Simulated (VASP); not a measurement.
OSZICAR of a VASP run on Ga$_{31}$P$_{32}$:

OSZICAR:
```
       N       E                     dE             d eps       ncg     rms          rms(c)
DAV:   1     0.144721850910E+04    0.14472E+04   -0.93749E+04   632   0.113E+03
DAV:   2    -0.112608757991E+03   -0.15598E+04   -0.14922E+04   804   0.210E+02
DAV:   3    -0.286807067783E+03   -0.17420E+03   -0.16982E+03   768   0.703E+01
DAV:   4    -0.292537704310E+03   -0.57306E+01   -0.56679E+01   752   0.143E+01
DAV:   5    -0.292706284697E+03   -0.16858E+00   -0.16825E+00   776   0.261E+00    0.267E+01
RMM:   6    -0.286572809184E+03    0.61335E+01   -0.10925E+01   632   0.479E+00    0.159E+01
RMM:   7    -0.285794708105E+03    0.77810E+00   -0.14728E+01   632   0.537E+00    0.479E+00
RMM:   8    -0.285652878017E+03    0.14183E+00   -0.11961E+00   637   0.229E+00    0.314E+00
RMM:   9    -0.285572312408E+03    0.80566E-01   -0.67567E-01   632   0.136E+00    0.726E-01
RMM:  10    -0.285573817627E+03   -0.15052E-02   -0.63299E-02   635   0.576E-01    0.413E-01
RMM:  11    -0.285575838999E+03   -0.20214E-02   -0.16232E-02   658   0.261E-01    0.267E-01
RMM:  12    -0.285577345492E+03   -0.15065E-02   -0.41849E-03   673   0.133E-01    0.114E-01
RMM:  13    -0.285577814004E+03   -0.46851E-03   -0.16997E-03   647   0.786E-02    0.450E-02
RMM:  14    -0.285577892352E+03   -0.78348E-04   -0.47567E-04   676   0.412E-02    0.477E-02
RMM:  15    -0.285577915251E+03   -0.22899E-04   -0.11113E-04   615   0.211E-02    0.195E-02
RMM:  16    -0.285577929696E+03   -0.14445E-04   -0.62048E-05   568   0.143E-02    0.652E-03
RMM:  17    -0.285577931798E+03   -0.21014E-05   -0.15433E-05   388   0.748E-03
   1 F= -.28557793E+03 E0= -.28554226E+03  d E =-.285578E+03  mag=     3.0000
       N       E                     dE             d eps       ncg     rms          rms(c)
DAV:   1    -0.285631833299E+03   -0.53904E-01   -0.14924E+00   704   0.212E+00    0.746E-01
RMM:   2    -0.285641676019E+03   -0.98427E-02   -0.11116E-01   632   0.693E-01    0.206E-01
RMM:   3    -0.285643268738E+03   -0.15927E-02   -0.19217E-02   648   0.300E-01    0.131E-01
RMM:   4    -0.285643436863E+03   -0.16812E-03   -0.37284E-03   683   0.133E-01    0.116E-01
RMM:   5    -0.285643329428E+03    0.10744E-03   -0.95748E-04   636   0.631E-02    0.507E-02
RMM:   6    -0.285643382661E+03   -0.53233E-04   -0.52903E-04   634   0.390E-02    0.234E-02
RMM:   7    -0.285643373084E+03    0.95765E-05   -0.93305E-05   588   0.196E-02
   2 F= -.28564337E+03 E0= -.28560645E+03  d E =-.654413E-01  mag=     3.0000
       N       E                     dE             d eps       ncg     rms          rms(c)
DAV:   1    -0.285648890219E+03   -0.55076E-02   -0.28359E-01   704   0.929E-01    0.321E-01
RMM:   2    -0.285650767710E+03   -0.18775E-02   -0.21129E-02   632   0.305E-01    0.902E-02
RMM:   3    -0.285651036644E+03   -0.26893E-03   -0.34463E-03   640   0.131E-01    0.568E-02
RMM:   4    -0.285651069448E+03   -0.32804E-04   -0.71518E-04   683   0.590E-02    0.523E-02
RMM:   5    -0.285651053562E+03    0.15886E-04   -0.17386E-04   620   0.275E-02    0.235E-02
RMM:   6    -0.285651063402E+03   -0.98397E-05   -0.98879E-05   583   0.170E-02
   3 F= -.28565106E+03 E0= -.28561367E+03  d E =-.731316E-01  mag=     3.0000
       N       E                     dE             d eps       ncg     rms          rms(c)
DAV:   1    -0.285651085097E+03   -0.31534E-04   -0.28693E-03   752   0.947E-02    0.336E-02
RMM:   2    -0.285651108187E+03   -0.23090E-04   -0.24292E-04   632   0.321E-02    0.115E-02
RMM:   3    -0.285651113328E+03   -0.51413E-05   -0.47620E-05   475   0.147E-02    0.853E-03
RMM:   4    -0.285651114109E+03   -0.78083E-06   -0.88047E-06   361   0.662E-03
   4 F= -.28565111E+03 E0= -.28561366E+03  d E =-.731823E-01  mag=     3.0000
       N       E                     dE             d eps       ncg     rms          rms(c)
DAV:   1    -0.285655964210E+03   -0.48509E-02   -0.12888E-01   672   0.656E-01    0.225E-01
RMM:   2    -0.285656802547E+03   -0.83834E-03   -0.96949E-03   632   0.216E-01    0.656E-02
RMM:   3    -0.285656960898E+03   -0.15835E-03   -0.17271E-03   646   0.945E-02    0.464E-02
RMM:   4    -0.285656983276E+03   -0.22378E-04   -0.34481E-04   685   0.422E-02    0.412E-02
RMM:   5    -0.285656980560E+03    0.27162E-05   -0.12830E-04   631   0.227E-02    0.182E-02
RMM:   6    -0.285656990940E+03   -0.10380E-04   -0.83686E-05   595   0.152E-02    0.109E-02
RMM:   7    -0.285656990510E+03    0.43032E-06   -0.13870E-05   388   0.771E-03
   5 F= -.28565699E+03 E0= -.28561906E+03  d E =-.587640E-02  mag=     3.0000
       N       E                     dE             d eps       ncg     rms          rms(c)
DAV:   1    -0.285657941122E+03   -0.95018E-03   -0.85816E-02   688   0.536E-01    0.184E-01
RMM:   2    -0.285658512963E+03   -0.57184E-03   -0.65232E-03   632   0.177E-01    0.536E-02
RMM:   3    -0.285658620595E+03   -0.10763E-03   -0.11561E-03   644   0.776E-02    0.381E-02
RMM:   4    -0.285658636975E+03   -0.16379E-04   -0.23852E-04   683   0.350E-02    0.337E-02
RMM:   5    -0.285658637269E+03   -0.29426E-06   -0.92231E-05   624   0.192E-02
   6 F= -.28565864E+03 E0= -.28562051E+03  d E =-.752316E-02  mag=     3.0000
       N       E                     dE             d eps       ncg     rms          rms(c)
DAV:   1    -0.285660241671E+03   -0.16047E-02   -0.73378E-02   704   0.467E-01    0.140E-01
RMM:   2    -0.285660667067E+03   -0.42540E-03   -0.47258E-03   632   0.148E-01    0.385E-02
RMM:   3    -0.285660761624E+03   -0.94556E-04   -0.93814E-04   662   0.664E-02    0.363E-02
RMM:   4    -0.285660768856E+03   -0.72319E-05   -0.13973E-04   638   0.282E-02    0.316E-02
RMM:   5    -0.285660763531E+03    0.53246E-05   -0.36130E-05   444   0.137E-02
   7 F= -.28566076E+03 E0= -.28562256E+03  d E =-.212626E-02  mag=     3.0000
       N       E                     dE             d eps       ncg     rms          rms(c)
DAV:   1    -0.285660955642E+03   -0.18679E-03   -0.92950E-02   656   0.526E-01    0.160E-01
RMM:   2    -0.285661486081E+03   -0.53044E-03   -0.59284E-03   632   0.166E-01    0.449E-02
RMM:   3    -0.285661606398E+03   -0.12032E-03   -0.11919E-03   662   0.748E-02    0.410E-02
RMM:   4    -0.285661615557E+03   -0.91591E-05   -0.17631E-04   654   0.318E-02    0.358E-02
RMM:   5    -0.285661608107E+03    0.74501E-05   -0.42915E-05   479   0.152E-02
   8 F= -.28566161E+03 E0= -.28562338E+03  d E =-.297084E-02  mag=     3.0000
       N       E                     dE             d eps       ncg     rms          rms(c)
DAV:   1    -0.285662366232E+03   -0.75067E-03   -0.98522E-02   696   0.500E-01    0.138E-01
RMM:   2    -0.285662897678E+03   -0.53145E-03   -0.56437E-03   632   0.151E-01    0.416E-02
RMM:   3    -0.285663020277E+03   -0.12260E-03   -0.11692E-03   666   0.685E-02    0.408E-02
RMM:   4    -0.285663030197E+03   -0.99196E-05   -0.17198E-04   619   0.291E-02    0.357E-02
RMM:   5    -0.285663022735E+03    0.74620E-05   -0.36388E-05   441   0.134E-02
   9 F= -.28566302E+03 E0= -.28562480E+03  d E =-.141463E-02  mag=     3.0000
       N       E                     dE             d eps       ncg     rms          rms(c)
DAV:   1    -0.285662923618E+03    0.10658E-03   -0.71728E-02   664   0.425E-01    0.120E-01
RMM:   2    -0.285663303972E+03   -0.38035E-03   -0.40877E-03   632   0.128E-01    0.376E-02
RMM:   3    -0.285663395325E+03   -0.91354E-04   -0.87006E-04   664   0.589E-02    0.355E-02
RMM:   4    -0.285663403518E+03   -0.81922E-05   -0.13097E-04   606   0.253E-02    0.307E-02
RMM:   5    -0.285663398204E+03    0.53135E-05   -0.27553E-05   419   0.118E-02
  10 F= -.28566340E+03 E0= -.28562523E+03  d E =-.179010E-02  mag=     3.0000
       N       E                     dE             d eps       ncg     rms          rms(c)
DAV:   1    -0.285663597343E+03   -0.19383E-03   -0.81367E-02   704   0.465E-01    0.130E-01
RMM:   2    -0.285664040790E+03   -0.44345E-03   -0.47212E-03   632   0.144E-01    0.373E-02
RMM:   3    -0.285664129076E+03   -0.88286E-04   -0.87936E-04   644   0.645E-02    0.345E-02
RMM:   4    -0.285664141332E+03   -0.12256E-04   -0.16650E-04   642   0.284E-02    0.323E-02
RMM:   5    -0.285664134170E+03    0.71619E-05   -0.29872E-05   431   0.126E-02
  11 F= -.28566413E+03 E0= -.28562602E+03  d E =-.735966E-03  mag=     3.0000
```

Problem. Which electronic solver shows in the log?

Solution. It is blocked Davidson (ALGO = Normal, or the opening steps of other solvers) and then RMM-DIIS (ALGO = Fast or VeryFast). The INCAR had ALGO = Fast.

Problem. How was spin treated?

Solution. Collinear spin (ISPIN = 2): the summary line carries one mag value, 3.00 μB in the cell.

Problem. Can the final energy be trusted as converged?

Solution. The run converged. It stopped with EDIFF = 1E-5, NELM = 100, NSW = 60 and EDIFFG = -0.03 after 11 ionic steps (PBE GGA, plane waves, VASP's PBE PAW potentials (set 64)). The cell is charged, with a uniform compensating background. The supercell is sampled at Γ alone, which is coarse: total energies, pressure and levels can be off, energies of defects by several tenths of an eV.

The cell is a supercell with a defect, built from GaP (zinc blende): vac_Ga, charge +2. The total moment is imposed (NUPDOWN), so this need not be the lowest spin state.
